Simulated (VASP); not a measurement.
Runs of VASP 6.6.1 on MgIBr. The cell holds a slab with vacuum, 3 atoms: a = 3.685 Å, b = 3.685 Å, c = 32.000 Å, α = 90.00°, β = 90.00°, γ = 120.00°. The cell was built by a generator and needn't be a form met in nature.

| task | cell | k mesh | smearing | gap on the mesh (eV) | largest force (eV/Å) |
| --- | --- | --- | --- | --- | --- |
| single point | P3m1, 125.43 Å³/atom | 6 × 6 × 1 | gaussian 0.1 eV | 4.05 | 1.94 |
| single point | P3m1, 147.24 Å³/atom | 9 × 9 × 1 | gaussian 0.02 eV | 3.55 | 0.01 |
| relaxation of the atoms | atoms relaxed from: strain along x +0.050, atoms relaxed | 9 × 9 × 1 | gaussian 0.02 eV | 3.50 | 0.01 |
| single point | P3m1, 147.24 Å³/atom | 6 × 6 × 1 | gaussian 0.1 eV | 3.55 | 0.01 |
| single point | strain along x +0.050, atoms relaxed | 9 × 9 × 1 | gaussian 0.02 eV | (a) | 0.01 |

Alike in all rows: level PBE+D3(BJ); potentials or basis VASP PAW PBE potentials, release 64 (Mg, Br, I); no spin polarisation; cutoff (eV) 520.

Problem. Estimate the missing entries.

Solution. (a) 3.48.

Caveats: spin-orbit coupling is left out, which moves the levels of the heavy elements.

A k mesh can miss the band edges, and the runs leave out spin-orbit coupling on Br, I.

Wall times with 3 atoms in the input: PBE+D3(BJ) single point (4 runs), 83 s to 4.3 min each; PBE+D3(BJ) relaxation, 7.4 min. They ran on one MPI rank of Intel Xeon 6975P-C (Granite Rapids). Launch command: `mpirun -np 1 vasp_std > vasp.out`. Each time covers all that its run computed. The hosts were shared, so the times are rough.
